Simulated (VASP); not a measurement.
A convergence study with VASP on MnCo (space group Pm-3m): a few settings are varied, all else stays as given below, so the limit is that of these other settings.

```
CELL_PARAMETERS angstrom
      2.85360     0.00000     0.00000
      0.00000     2.85360     0.00000
      0.00000     0.00000     2.85360
ATOMIC_POSITIONS crystal
  Mn 0.00000 0.00000 0.00000
  Co 0.50000 0.50000 0.50000
```

Calculation: PBEsol GGA, VASP's PBE PAW potentials (set 64) (plane waves; VASP). The last row used: 550 eV cut-off, 20×20×20 Γ-centred mesh, second-order Methfessel-Paxton smearing of 0.40 eV, potentials Mn_pv Co.

Other spin orders were not tried in this run.

```tsv
setting	E (eV/atom)	pressure (GPa)	moment (μB)	irreducible k-points
ISMEAR = -1, SIGMA = 0.01, 7×7×7 mesh	-8.6687	-9.41	4.038	20
ISMEAR = -1, SIGMA = 0.2, 7×7×7 mesh	-8.6691	-8.98	4.006	20
ISMEAR = 0, SIGMA = 0.01, 7×7×7 mesh	-8.6687	-9.43	4.038	20
ISMEAR = 0, SIGMA = 0.2, 7×7×7 mesh	-8.6700	-9.36	4.025	20
ISMEAR = 1, SIGMA = 0.01, 7×7×7 mesh	-8.6687	-9.40	4.037	20
ISMEAR = 1, SIGMA = 0.2, 7×7×7 mesh	-8.6689	-9.45	4.021	20
ISMEAR = 2, SIGMA = 0.01, 7×7×7 mesh	-8.6687	-9.54	4.032	20
ISMEAR = 2, SIGMA = 0.2, 7×7×7 mesh	-8.6687	-9.46	4.021	20
ISMEAR = -1, SIGMA = 0.05, 14×14×14 mesh	-8.6744	-9.36	4.032	120
ISMEAR = -1, SIGMA = 0.2, 14×14×14 mesh	-8.6698	-9.04	4.003	120
ISMEAR = 0, SIGMA = 0.05, 14×14×14 mesh	-8.6742	-9.37	4.035	120
ISMEAR = 0, SIGMA = 0.2, 14×14×14 mesh	-8.6745	-9.34	4.032	120
ISMEAR = 1, SIGMA = 0.05, 14×14×14 mesh	-8.6742	-9.37	4.036	120
ISMEAR = 1, SIGMA = 0.2, 14×14×14 mesh	-8.6745	-9.38	4.032	120
ISMEAR = 2, SIGMA = 0.05, 14×14×14 mesh	-8.6742	-9.37	4.036	120
ISMEAR = 2, SIGMA = 0.2, 14×14×14 mesh	-8.6745	-9.39	4.032	120
ISMEAR = -1, SIGMA = 0.05, 20×20×20 mesh	-8.6742	-9.33	4.039	286
ISMEAR = -1, SIGMA = 0.4, 20×20×20 mesh	-8.5949	-9.64	3.260	286
ISMEAR = 0, SIGMA = 0.05, 20×20×20 mesh	-8.6743	-9.36	4.039	286
ISMEAR = 0, SIGMA = 0.4, 20×20×20 mesh	-8.6741	-9.20	4.030	286
ISMEAR = 1, SIGMA = 0.05, 20×20×20 mesh	-8.6742	-9.37	4.038	286
ISMEAR = 1, SIGMA = 0.4, 20×20×20 mesh	-8.6748	-9.50	4.030	286
ISMEAR = 2, SIGMA = 0.05, 20×20×20 mesh	-8.6742	-9.37	4.038	286
ISMEAR = 2, SIGMA = 0.4, 20×20×20 mesh	-8.6734	-9.35	4.027	286
```

The structure comes from a computed database's MnCo entry (Pm-3m); how it stands against other phases isn't given here. The cell was not relaxed at this level.
